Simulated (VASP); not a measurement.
These are AM05 GGA, VASP's PBE PAW potentials (set 64) (plane waves; VASP) values and carry that method's errors.

The input files of a VASP run:

File KPOINTS:
```
Automatic mesh
0
Gamma
8 8 8
0 0 0
```

INCAR:
```
SYSTEM = AuAl2
PREC = Accurate; ENCUT = 520; LREAL = F
LASPH = T
EDIFF = 1E-6; NELM = 100; ALGO = Normal
LMAXMIX = 6
ISMEAR = 1; SIGMA = 0.1
GGA = AM
IBRION = 2; NSW = 60; ISIF = 3
EDIFFG = -0.02
LWAVE = F; LCHARG = F
```

POSCAR:
```
AuAl2
1
    0.0000000000     3.0000000000     3.0000000000
    3.0000000000     0.0000000000     3.0000000000
    3.0000000000     3.0000000000     0.0000000000
Al Au
2 1
Direct
  0.2500000000   0.2500000000   0.2500000000
  0.7500000000   0.7500000000   0.7500000000
  0.0000000000   0.0000000000   0.0000000000
```

POTCAR, in this order: Al Au (PBE.64 set). Program: vasp_std.

The resulting files:

### OSZICAR
```
       N       E                     dE             d eps       ncg     rms          rms(c)
DAV:   1     0.593417045715E+02    0.59342E+02   -0.71113E+03   728   0.117E+03
DAV:   2    -0.122518948324E+02   -0.71594E+02   -0.66454E+02   812   0.200E+02
DAV:   3    -0.141840923634E+02   -0.19322E+01   -0.19036E+01   856   0.333E+01
DAV:   4    -0.142002862442E+02   -0.16194E-01   -0.16176E-01   820   0.354E+00
DAV:   5    -0.142005372221E+02   -0.25098E-03   -0.25097E-03   884   0.466E-01    0.915E+00
DAV:   6    -0.129862481912E+02    0.12143E+01   -0.65126E+00   784   0.287E+01    0.404E+00
DAV:   7    -0.129034208087E+02    0.82827E-01   -0.28412E-01   756   0.640E+00    0.184E+00
DAV:   8    -0.128689448770E+02    0.34476E-01   -0.28625E-02   812   0.128E+00    0.403E-01
DAV:   9    -0.128676352574E+02    0.13096E-02   -0.34310E-03   808   0.687E-01    0.188E-01
DAV:  10    -0.128678204489E+02   -0.18519E-03   -0.31979E-04   732   0.142E-01    0.376E-02
DAV:  11    -0.128678191795E+02    0.12693E-05   -0.10901E-05   868   0.285E-02    0.135E-02
DAV:  12    -0.128678247123E+02   -0.55328E-05   -0.11959E-05   720   0.228E-02    0.400E-03
DAV:  13    -0.128678246965E+02    0.15798E-07   -0.14013E-07   540   0.382E-03
   1 F= -.12867825E+02 E0= -.12867423E+02  d E =-.128678E+02
       N       E                     dE             d eps       ncg     rms          rms(c)
DAV:   1    -0.128777228550E+02   -0.98981E-02   -0.13893E-01   760   0.428E+00    0.642E-01
DAV:   2    -0.128681588679E+02    0.95640E-02   -0.40700E-02   768   0.248E+00    0.199E-01
DAV:   3    -0.128679861443E+02    0.17272E-03   -0.90389E-04   720   0.320E-01    0.104E-01
DAV:   4    -0.128679069123E+02    0.79232E-04   -0.23844E-04   760   0.949E-02    0.191E-02
DAV:   5    -0.128679049016E+02    0.20108E-05   -0.28533E-05   780   0.639E-02    0.156E-02
DAV:   6    -0.128679054902E+02   -0.58862E-06   -0.27654E-06   580   0.195E-02
   2 F= -.12867905E+02 E0= -.12867589E+02  d E =-.807937E-04
       N       E                     dE             d eps       ncg     rms          rms(c)
DAV:   1    -0.128702162864E+02   -0.23114E-02   -0.29593E-02   768   0.198E+00    0.303E-01
DAV:   2    -0.128681817698E+02    0.20345E-02   -0.84638E-03   776   0.113E+00    0.962E-02
DAV:   3    -0.128681468375E+02    0.34932E-04   -0.18195E-04   720   0.141E-01    0.522E-02
DAV:   4    -0.128681289915E+02    0.17846E-04   -0.51047E-05   756   0.438E-02    0.846E-03
DAV:   5    -0.128681282725E+02    0.71905E-06   -0.61902E-06   736   0.297E-02
   3 F= -.12868128E+02 E0= -.12867774E+02  d E =-.303576E-03
```

**OUTCAR**
```
------------------------ aborting loop because EDIFF is reached ----------------------------------------
  FORCE on cell =-STRESS in cart. coord.  units (eV):
  Direction    XX          YY          ZZ          XY          YZ          ZX
  --------------------------------------------------------------------------------------
  Total       -0.0053273     -0.0053273     -0.0053273     -0.0000000     -0.0000000      0.0000000
  in kB       -0.1586891     -0.1586891     -0.1586891     -0.0000000     -0.0000000      0.0000000
  external PRESSURE =      -0.1586891 kB  Pullay stress =       0.0000000 kB
  volume of cell :       53.79
      direct lattice vectors                 reciprocal lattice vectors
    -0.000000000  2.996043589  2.996043589    -0.166886758  0.166886758  0.166886758
     2.996043589 -0.000000000  2.996043589     0.166886758 -0.166886758  0.166886758
     2.996043589  2.996043589  0.000000000     0.166886758  0.166886758 -0.166886758
 POSITION                                       TOTAL-FORCE (eV/Angst)
 -----------------------------------------------------------------------------------
      1.49802      1.49802      1.49802        -0.000000     -0.000000     -0.000000
      4.49407      4.49407      4.49407         0.000000      0.000000      0.000000
      0.00000      0.00000      0.00000        -0.000000     -0.000000     -0.000000
 -----------------------------------------------------------------------------------
    total drift:                                0.000000     -0.000000      0.000000
  FREE ENERGIE OF THE ION-ELECTRON SYSTEM (eV)
  ---------------------------------------------------
  free  energy   TOTEN  =       -12.8681282725 eV

  energy  without entropy=      -12.8670652404  energy(sigma->0) =      -12.86777393

 reached required accuracy - stopping structural energy minimisation
```
(Selected blocks of OUTCAR.)

File CONTCAR:
```
AuAl2
   1.00000000000000
    -0.0000000000000000    2.9960435890236572    2.9960435890236572
     2.9960435890236572   -0.0000000000000000    2.9960435890236572
     2.9960435890236572    2.9960435890236572    0.0000000000000000
  Al              Au
     2     1
Direct
     0.2500000000000000    0.2500000000000000    0.2500000000000000
     0.7500000000000000    0.7500000000000000    0.7500000000000000
     0.0000000000000000    0.0000000000000000    0.0000000000000000
```

**OUTCAR**
```
 val. band max:        7.6793660556   @ k =   0.3750   0.1250   0.0000

 cond. band min:       7.7446531912   @ k =  -0.1250   0.1250   0.0000


 Fermi energy:         7.7399981030

 k-point     1 :       0.0000    0.0000    0.0000
  band No.  band energies     occupation
      1      -2.8334      2.00000
      2       1.1133      2.00000
      3       1.1133      2.00000
      4       1.1133      2.00000
      5       2.0729      2.00000
      6       2.0729      2.00000
      7      10.1127      0.00000
      8      10.6851      0.00000
      9      10.6851      0.00000
     10      10.6851      0.00000
     11      11.6699      0.00000
     12      11.6699      0.00000

 k-point     2 :       0.1250    0.0000    0.0000
  band No.  band energies     occupation
      1      -2.6285      2.00000
      2       1.0499      2.00000
      3       1.1637      2.00000
      4       1.1637      2.00000
      5       2.0630      2.00000
      6       2.0630      2.00000
      7       8.3089     -0.00000
      8      10.0016      0.00000
      9      10.0016      0.00000
     10      10.3294      0.00000
     11      12.3781      0.00000
     12      12.3781      0.00000

 k-point     3 :       0.2500    0.0000    0.0000
  band No.  band energies     occupation
      1      -2.0431      2.00000
      2       0.9283      2.00000
      3       1.2700      2.00000
      4       1.2700      2.00000
      5       2.0704      2.00000
      6       2.0704      2.00000
      7       5.7172      2.00000
      8       9.0924     -0.00000
      9       9.0924     -0.00000
     10      10.6125      0.00000
     11      12.0888      0.00000
     12      12.0888      0.00000

 k-point     4 :       0.3750    0.0000    0.0000
  band No.  band energies     occupation
      1      -1.2351      2.00000
      2       0.9453      2.00000
      3       1.3396      2.00000
      4       1.3396      2.00000
      5       2.1413      2.00000
      6       2.1413      2.00000
...
```

Unless said otherwise, spin-orbit coupling is left out, though it shifts the bands of the heavy elements here.

The compound is AuAl2 in the fluorite structure. This run relaxes it. Symmetry was kept, so distortions that lower it aren't found. The start is a generated cell with a cubic lattice constant of 6.0 Å. The electron count is odd and the run is not spin-polarised, which forces a metal.
